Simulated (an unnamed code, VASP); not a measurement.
**LaN in two plane-wave programs**

Wanted: the spread between two codes on one cell, functional and k mesh. The cell is generated by rule, not measured, and may not be a known phase. The cell is taken from a series of runs on this material, whose earlier steps may have relaxed, scaled, displaced or heated it; both programs get it as it stands.

Program: the unnamed code. Level of theory: plane waves, with VASP 6.6.1 beside it; PBEsol. Results are calculated unless marked as measured.

The structure was built from a prototype and need not be the compound's stable phase.

## Step 1: The starting structure

Symmetry: P4mm, No. 99, tetragonal system. Conventional cell: a = 3.165 Å, b = 3.165 Å, c = 3.159 Å, α = 90.00°, β = 90.00°, γ = 90.00°. Nearest to La lie 8 N at 2.54 to 2.98 Å. Nearest to N lie 8 La at 2.54 to 2.98 Å. Farther neighbours and most contacts between anions are not listed.

## Step 2: VASP: zone-centre phonons, PBEsol

Second derivatives magnify differences that forces hide, and they need a tight electronic threshold.

Lines of VASP's logs that name or quote its potential files are left out.

The input, INCAR:

```
SYSTEM = LaN
PREC = Accurate
ENCUT = 600
EDIFF = 1E-08
NELM = 200
ISMEAR = 1
SIGMA = 0.15
LREAL = .FALSE.
ALGO = Normal
GGA = PS
NBANDS = 14
LASPH = .TRUE.
LORBIT = 11
LWAVE = .FALSE.
LCHARG = .FALSE.
ISIF = 2
IBRION = 8
GGA_COMPAT = .FALSE.
LMAXMIX = 6
KPAR = 2
```

The input, POSCAR:

```
LaN
1.0
    3.1650140788      0.0000000000      0.0000000000
    0.0000000000      3.1650140788      0.0000000000
    0.0000000000      0.0000000000      3.1591047591
La N
1 1
Direct
    0.0000000000      0.0000000000      0.0154983478
    0.5000000000      0.5000000000      0.3923958899
```

The input, KPOINTS:

```
Automatic mesh
0
Gamma
12 12 12
0 0 0
```

Potentials, in the order of the species: La and N (PBE family, release 64).

Launch:

```
$ mpirun -np 2 vasp_std
```

Numbers of over 12 decimals in the logs are rounded to 6 here.

What it wrote:

```text
[banner, memory and clock lines left out]
running    2 mpi-ranks, on    1 nodes
 distrk:  each k-point on    1 cores,    2 groups
 distr:  one band on    1 cores,    1 groups

 POSCAR found type information on POSCAR LaN
 POSCAR found :  2 types and       2 ions
|                                                                             |
|               ----> ADVICE to this user running VASP <----                  |
|                                                                             |
|     You enforced a specific xc type in the INCAR file but a different       |
|     [... a line on the potential file left out ...]
|     I HOPE YOU KNOW WHAT YOU ARE DOING!                                     |
|                                                                             |

 LDA part: xc-table for (Slater+PW92), standard interpolation
 POSCAR, INCAR and KPOINTS ok, starting setup
 FFT: planning ... GRIDC
 FFT: planning ... GRID_SOFT
 FFT: planning ... GRID
 WAVECAR not read
 entering main loop
       N       E                     dE             d eps       ncg     rms          rms(c)
DAV:   1     0.132686747334E+03    0.13269E+03   -0.68205E+03  5840   0.199E+03
DAV:   2     0.121199830099E+01   -0.13147E+03   -0.11897E+03  6876   0.257E+02
DAV:   3    -0.169226600274E+02   -0.18135E+02   -0.16979E+02  8266   0.119E+02
DAV:   4    -0.175619873450E+02   -0.63933E+00   -0.63096E+00  8924   0.215E+01
DAV:   5    -0.176102695694E+02   -0.48282E-01   -0.48212E-01  8956   0.524E+00    0.817E+00
DAV:   6    -0.161174990749E+02    0.14928E+01   -0.18069E+01 10560   0.277E+01    0.553E+00
DAV:   7    -0.157857059917E+02    0.33179E+00   -0.22093E+00 10338   0.151E+01    0.229E+00
DAV:   8    -0.157507804095E+02    0.34926E-01   -0.12173E-01  8442   0.320E+00    0.522E-01
DAV:   9    -0.157506833816E+02    0.97028E-04   -0.68196E-03  8562   0.767E-01    0.216E-01
DAV:  10    -0.157509209790E+02   -0.23760E-03   -0.23505E-03 10272   0.551E-01    0.687E-02
DAV:  11    -0.157509087924E+02    0.12187E-04   -0.45077E-04 10292   0.198E-01    0.340E-02
DAV:  12    -0.157509452509E+02   -0.36458E-04   -0.16546E-04  7622   0.118E-01    0.155E-02
DAV:  13    -0.157509476064E+02   -0.23556E-05   -0.25834E-05 10452   0.426E-02    0.105E-02
DAV:  14    -0.157509514773E+02   -0.38709E-05   -0.15684E-05  7262   0.329E-02    0.526E-03
DAV:  15    -0.157509525346E+02   -0.10573E-05   -0.89406E-06 10148   0.197E-02    0.230E-03
DAV:  16    -0.157509525395E+02   -0.48976E-08   -0.11822E-06  7690   0.990E-03    0.520E-04
DAV:  17    -0.157509525557E+02   -0.16164E-07   -0.19608E-07 10326   0.501E-03    0.688E-04
DAV:  18    -0.157509525391E+02    0.16594E-07   -0.29179E-08  6302   0.154E-03    0.347E-04
DAV:  19    -0.157509525227E+02    0.16336E-07   -0.76540E-09  4934   0.106E-03    0.686E-05
DAV:  20    -0.157509525239E+02   -0.11523E-08   -0.26606E-09  4148   0.898E-04
   1 F= -.15750953E+02 E0= -.15751337E+02  d E =0.115487E-02
 Linear response reoptimize wavefunctions to high precision
DAV:   1    -0.157509525229E+02    0.10173E-08   -0.45877E-09  7730   0.545E-04
DAV:   2    -0.157509525229E+02   -0.26148E-10   -0.20917E-10  4214   0.167E-04
 Linear response DOF=           4
 Linear response progress:
  Degree of freedom:   1/  4
       N       E                     dE             d eps       ncg     rms          rms(c)
RMM:   1    -0.206862967865E+00   -0.20686E+00   -0.12583E+00 23703   0.469E+01
RMM:   2    -0.232295575230E+00   -0.25433E-01   -0.81789E-02 24418   0.350E+00    0.121E-01
RMM:   3    -0.235201374780E+00   -0.29058E-02   -0.30067E-02 32817   0.126E+00    0.808E-02
RMM:   4    -0.236372645893E+00   -0.11713E-02   -0.80098E-03 36079   0.512E-01    0.692E-02
RMM:   5    -0.237635639669E+00   -0.12630E-02   -0.22077E-03 32742   0.339E-01    0.189E-02
RMM:   6    -0.237946794677E+00   -0.31116E-03   -0.12147E-03 38478   0.178E-01    0.109E-02
RMM:   7    -0.237785675616E+00    0.16112E-03   -0.56250E-04 33999   0.134E-01    0.151E-02
RMM:   8    -0.238028189671E+00   -0.24251E-03   -0.19829E-04 35726   0.836E-02    0.710E-03
RMM:   9    -0.238171057399E+00   -0.14287E-03   -0.11354E-04 37422   0.561E-02    0.818E-04
RMM:  10    -0.238203300267E+00   -0.32243E-04   -0.47456E-05 37647   0.364E-02    0.112E-03
RMM:  11    -0.238214792003E+00   -0.11492E-04   -0.25880E-05 37692   0.244E-02    0.337E-04
RMM:  12    -0.238218007529E+00   -0.32155E-05   -0.12637E-05 38352   0.166E-02    0.316E-04
RMM:  13    -0.238208268201E+00    0.97393E-05   -0.65809E-06 37052   0.116E-02    0.967E-04
RMM:  14    -0.238209321166E+00   -0.10530E-05   -0.42055E-06 38931   0.786E-03    0.119E-03
RMM:  15    -0.238210373481E+00   -0.10523E-05   -0.21864E-06 37429   0.595E-03    0.133E-03
RMM:  16    -0.238211056865E+00   -0.68338E-06   -0.14656E-06 38522   0.426E-03    0.140E-03
RMM:  17    -0.238211209898E+00   -0.15303E-06   -0.58352E-07 37591   0.331E-03    0.149E-03
RMM:  18    -0.238211479410E+00   -0.26951E-06   -0.13419E-06 38388   0.249E-03    0.154E-03
 first order change of Fermi-energy  -0.63119E-03
 force on displaced ion       1 direction 1 :   1.971   0.000  -0.001
 Linear response progress:
  Degree of freedom:   2/  4
       N       E                     dE             d eps       ncg     rms          rms(c)
RMM:   1    -0.205242757712E+00   -0.20524E+00   -0.11467E+00  8816   0.450E+01
RMM:   2    -0.233609749403E+00   -0.28367E-01   -0.77477E-02  9273   0.336E+00    0.119E-01
RMM:   3    -0.236178276737E+00   -0.25685E-02   -0.28864E-02 12139   0.117E+00    0.691E-02
RMM:   4    -0.237255682851E+00   -0.10774E-02   -0.71105E-03 13241   0.489E-01    0.598E-02
RMM:   5    -0.238295313050E+00   -0.10396E-02   -0.21438E-03 11747   0.302E-01    0.238E-02
RMM:   6    -0.238624340413E+00   -0.32903E-03   -0.10130E-03 14235   0.162E-01    0.132E-02
RMM:   7    -0.238737943850E+00   -0.11360E-03   -0.38042E-04 13923   0.103E-01    0.119E-02
RMM:   8    -0.238830918480E+00   -0.92975E-04   -0.18927E-04 13038   0.667E-02    0.615E-03
RMM:   9    -0.238927897837E+00   -0.96979E-04   -0.68031E-05 13566   0.477E-02    0.324E-03
RMM:  10    -0.238950365336E+00   -0.22467E-04   -0.40236E-05 14332   0.293E-02    0.183E-03
RMM:  11    -0.238974250180E+00   -0.23885E-04   -0.16420E-05 13973   0.220E-02    0.893E-04
RMM:  12    -0.238978381569E+00   -0.41314E-05   -0.10130E-05 13920   0.138E-02    0.593E-04
RMM:  13    -0.238981536738E+00   -0.31552E-05   -0.57361E-06 14063   0.115E-02    0.677E-04
RMM:  14    -0.238968863303E+00    0.12673E-04   -0.38900E-06 13101   0.728E-03    0.589E-04
[...]
RMM:  31    -0.238979638252E+00   -0.29192E-06   -0.68009E-08 14608   0.499E-04    0.130E-04
RMM:  32    -0.238979868619E+00   -0.23037E-06   -0.55412E-08 14553   0.477E-04    0.875E-05
RMM:  33    -0.238979979606E+00   -0.11099E-06   -0.47943E-08 13944   0.417E-04    0.681E-05
RMM:  34    -0.238980145193E+00   -0.16559E-06   -0.40119E-08 13996   0.440E-04    0.346E-05
RMM:  35    -0.238980204785E+00   -0.59592E-07   -0.34865E-08 14338   0.385E-04    0.227E-05
RMM:  36    -0.238980251880E+00   -0.47095E-07   -0.28040E-08 13823   0.366E-04    0.137E-05
RMM:  37    -0.238980272057E+00   -0.20177E-07   -0.24630E-08 14312   0.347E-04    0.104E-05
RMM:  38    -0.238980272113E+00   -0.56413E-10   -0.19997E-08 14138   0.333E-04    0.107E-05
 first order change of Fermi-energy   0.69364E-01
 force on displaced ion       1 direction 3 :   0.000   0.000  -2.238
 Linear response progress:
  Degree of freedom:   3/  4
       N       E                     dE             d eps       ncg     rms          rms(c)
RMM:   1    -0.235388673010E+00   -0.23539E+00    0.50720E-02 35821   0.274E+00
RMM:   2    -0.228906080960E+00    0.64826E-02   -0.13588E-02 22465   0.134E+00    0.150E-01
RMM:   3    -0.230723067244E+00   -0.18170E-02   -0.32439E-03 30311   0.427E-01    0.829E-02
RMM:   4    -0.232131256219E+00   -0.14082E-02   -0.15135E-03 30650   0.301E-01    0.262E-02
RMM:   5    -0.232189662444E+00   -0.58406E-04   -0.33786E-04 33717   0.111E-01    0.860E-03
RMM:   6    -0.232308665466E+00   -0.11900E-03   -0.16260E-04 34875   0.573E-02    0.416E-03
RMM:   7    -0.232294681947E+00    0.13984E-04   -0.45362E-05 35960   0.349E-02    0.278E-03
RMM:   8    -0.232319696948E+00   -0.25015E-04   -0.16236E-05 34185   0.227E-02    0.122E-03
RMM:   9    -0.232314861788E+00    0.48352E-05   -0.57046E-06 36210   0.130E-02    0.138E-03
RMM:  10    -0.232317998792E+00   -0.31370E-05   -0.21328E-06 35890   0.800E-03    0.564E-04
RMM:  11    -0.232319694389E+00   -0.16956E-05   -0.85829E-07 36172   0.507E-03    0.255E-04
RMM:  12    -0.232319742635E+00   -0.48246E-07   -0.16325E-07 35648   0.328E-03    0.822E-05
RMM:  13    -0.232318879690E+00    0.86294E-06    0.45780E-07 36369   0.218E-03    0.422E-05
RMM:  14    -0.232318641258E+00    0.23843E-06    0.27673E-07 35918   0.148E-03    0.364E-05
RMM:  15    -0.232318712114E+00   -0.70857E-07   -0.18907E-07 35883   0.105E-03    0.371E-05
RMM:  16    -0.232318683233E+00    0.28881E-07   -0.14592E-07 35626   0.774E-04    0.340E-05
RMM:  17    -0.232318684484E+00   -0.12513E-08   -0.20332E-07 37125   0.571E-04    0.449E-05
RMM:  18    -0.232318684089E+00    0.39563E-09   -0.29297E-07 35664   0.468E-04    0.609E-05
RMM:  19    -0.232318676365E+00    0.77239E-08   -0.18364E-07 36898   0.389E-04    0.661E-05
RMM:  20    -0.232318680282E+00   -0.39172E-08   -0.23668E-07 35091   0.347E-04    0.602E-05
RMM:  21    -0.232318682000E+00   -0.17185E-08   -0.12444E-07 36545   0.311E-04    0.572E-05
 first order change of Fermi-energy   0.50915E-03
 force on displaced ion       2 direction 1 :   2.002   0.000  -0.001
 Linear response progress:
  Degree of freedom:   4/  4
       N       E                     dE             d eps       ncg     rms          rms(c)
RMM:   1    -0.233602828951E+00   -0.23360E+00    0.29067E-02 12166   0.283E+00
RMM:   2    -0.225473920018E+00    0.81289E-02   -0.12602E-02  8722   0.128E+00    0.129E-01
RMM:   3    -0.227172901200E+00   -0.16990E-02   -0.23660E-03  9765   0.402E-01    0.686E-02
RMM:   4    -0.228282811182E+00   -0.11099E-02   -0.12044E-03 11845   0.236E-01    0.267E-02
RMM:   5    -0.228516946944E+00   -0.23414E-03   -0.26018E-04 12299   0.991E-02    0.151E-02
RMM:   6    -0.228514534085E+00    0.24129E-05   -0.95629E-05 11750   0.521E-02    0.295E-03
RMM:   7    -0.228531583448E+00   -0.17049E-04   -0.35161E-05 13655   0.285E-02    0.249E-03
RMM:   8    -0.228532558975E+00   -0.97553E-06   -0.12736E-05 13198   0.188E-02    0.127E-03
RMM:   9    -0.228533065221E+00   -0.50625E-06   -0.50246E-06 13379   0.121E-02    0.595E-04
RMM:  10    -0.228532986225E+00    0.78996E-07   -0.17914E-06 13178   0.753E-03    0.519E-04
RMM:  11    -0.228533658942E+00   -0.67272E-06   -0.78162E-07 13714   0.495E-03    0.264E-04
RMM:  12    -0.228533394932E+00    0.26401E-06   -0.35062E-07 13051   0.368E-03    0.147E-04
RMM:  13    -0.228534023728E+00   -0.62880E-06   -0.21735E-07 13822   0.203E-03    0.107E-04
RMM:  14    -0.228533975033E+00    0.48695E-07   -0.51921E-08 13135   0.156E-03    0.571E-05
RMM:  15    -0.228534022712E+00   -0.47679E-07   -0.17965E-07 13187   0.124E-03    0.807E-05
RMM:  16    -0.228533866397E+00    0.15632E-06   -0.13656E-07 12822   0.835E-04    0.402E-05
RMM:  17    -0.228533874509E+00   -0.81116E-08   -0.18606E-07 14294   0.527E-04    0.489E-05
RMM:  18    -0.228533851268E+00    0.23241E-07   -0.20822E-07 13381   0.440E-04    0.540E-05
RMM:  19    -0.228533850247E+00    0.10208E-08   -0.88216E-08 13981   0.348E-04    0.573E-05
 first order change of Fermi-energy  -0.68407E-01
 force on displaced ion       2 direction 3 :  -0.000  -0.000  -2.238
 Linear response finished
```

From OUTCAR (step 2):

```text
ion  position               nearest neighbor table
   1  0.000  0.000  0.015-   2 2.54   2 2.54   2 2.54   2 2.54
   2  0.500  0.500  0.392-   1 2.54   1 2.54   1 2.54   1 2.54

  LATTYP: Found a simple tetragonal cell.
 ALAT       =     3.1650140788
 C/A-ratio  =     0.9981329247

 Subroutine GETGRP returns: Found  8 space group operations
 (whereof  8 operations were pure point group operations)

The static configuration has the point symmetry C_4v.

 Found    196 irreducible k-points:

   k-points           NKPTS =    196   k-points in BZ     NKDIM =    196   number of bands    NBANDS=     14

   dimension x,y,z NGX =    28 NGY =   28 NGZ =   28
   dimension x,y,z NGXF=    56 NGYF=   56 NGZF=   56

   ENCUT  =  600.0 eV  44.10 Ry    6.64 a.u.   6.32  6.32  6.31*2*pi/ulx,y,z

   NELECT =      16.0000    total number of electrons

 k-points in reciprocal lattice and weights: Automatic mesh
   0.00000000  0.00000000  0.00000000       0.001
   0.08333333  0.00000000  0.00000000       0.002
   0.16666667  0.00000000  0.00000000       0.002
   0.25000000  0.00000000  0.00000000       0.002
   0.33333333  0.00000000  0.00000000       0.002
   0.41666667  0.00000000  0.00000000       0.002
   0.50000000  0.00000000  0.00000000       0.001
   0.08333333  0.08333333  0.00000000       0.002
   0.16666667  0.08333333  0.00000000       0.005
[...]
0.50000000  0.41666667  0.50000000       0.002
   0.50000000  0.50000000  0.50000000       0.001

 average (electrostatic) potential at core
       1 -92.5188       2 -56.9910

  Total       -0.0371493     -0.0371493     -0.0354959      0.0000000      0.0000000      0.0000000
  in kB       -1.8808151     -1.8808151     -1.7971060      0.0000000      0.0000000      0.0000000
  external PRESSURE =      -1.8529121 kB  Pullay stress =       0.0000000 kB

  energy-cutoff  :      600.00
  volume of cell :       31.65
      direct lattice vectors                 reciprocal lattice vectors
     3.165014079  0.000000000  0.000000000     0.315954361  0.000000000  0.000000000
     0.000000000  3.165014079  0.000000000     0.000000000  0.315954361  0.000000000
     0.000000000  0.000000000  3.159104759     0.000000000  0.000000000  0.316545375

 POSITION                                       TOTAL-FORCE (eV/Angst)
 -----------------------------------------------------------------------------------
      0.00000      0.00000      0.04896         0.000000     -0.000000      0.006709
      1.58251      1.58251      1.23962         0.000000      0.000000     -0.006709
 -----------------------------------------------------------------------------------
    total drift:                                0.000000      0.000000     -0.000000

 Eigenvectors and eigenvalues of the dynamical matrix
 ----------------------------------------------------

   1 f  =    6.557974 THz    41.204969 2PiTHz  218.750483 cm-1    27.121591 meV
             X         Y         Z           dx          dy          dz
      0.000000  0.000000  0.048961     0.000000    0.000000   -0.302619
      1.582507  1.582507  1.239620     0.000000    0.000000    0.953112

   2 f  =    0.013863 THz     0.087103 2PiTHz    0.462413 cm-1     0.057332 meV
             X         Y         Z           dx          dy          dz
      0.000000  0.000000  0.048961     0.394778   -0.868256    0.000000
      1.582507  1.582507  1.239620     0.124366   -0.273525    0.000000

   3 f  =    0.013863 THz     0.087103 2PiTHz    0.462413 cm-1     0.057332 meV
             X         Y         Z           dx          dy          dz
      0.000000  0.000000  0.048961     0.868256    0.394778   -0.000000
      1.582507  1.582507  1.239620     0.273525    0.124366    0.000000

   4 f/i=    0.000106 THz     0.000664 2PiTHz    0.003526 cm-1     0.000437 meV
             X         Y         Z           dx          dy          dz
      0.000000  0.000000  0.048961     0.000000   -0.000000    0.953112
      1.582507  1.582507  1.239620     0.000000    0.000000    0.302619

   5 f/i=    6.197412 THz    38.939489 2PiTHz  206.723416 cm-1    25.630425 meV
             X         Y         Z           dx          dy          dz
      0.000000  0.000000  0.048961    -0.000000    0.300471    0.000000
      1.582507  1.582507  1.239620    -0.000000   -0.953791    0.000000

   6 f/i=    6.197412 THz    38.939489 2PiTHz  206.723416 cm-1    25.630425 meV
             X         Y         Z           dx          dy          dz
      0.000000  0.000000  0.048961    -0.300471    0.000000    0.000000
      1.582507  1.582507  1.239620     0.953791    0.000000    0.000000

 ELASTIC MODULI CONTR FROM IONIC RELAXATION (kBar)
 Direction    XX          YY          ZZ          XY          YZ          ZX
 --------------------------------------------------------------------------------
 XX        -653.4143   -653.4143   -605.1035      0.0000     -0.0000      0.0000
 YY        -653.4143   -653.4143   -605.1035      0.0000     -0.0000      0.0000
 ZZ        -605.1035   -605.1035   -560.3646      0.0000     -0.0000      0.0000
 XY           0.0000      0.0000      0.0000      0.0000      0.0000      0.0000
 YZ          -0.0000     -0.0000     -0.0000      0.0000     -0.0000      0.0000
 ZX           0.0000      0.0000      0.0000      0.0000      0.0000      0.0000
 --------------------------------------------------------------------------------
```

(Part 1 of 2 ends here.)

[Lines on the potential files, build, host, timing and source positions are cut from VASP's logs without a mark.]

[Logs are printed without paths, hosts, clocks, repeated set-up lines and the standing remarks that a program may print on its own settings, such as how far it seeks lower states.]

[Hosts, paths, dates, database ids (printed as entryN), source tags and the programs' standing remarks are cut or masked in the printed files.]

[VASP runs that did not converge can be left out without a line of their own.]
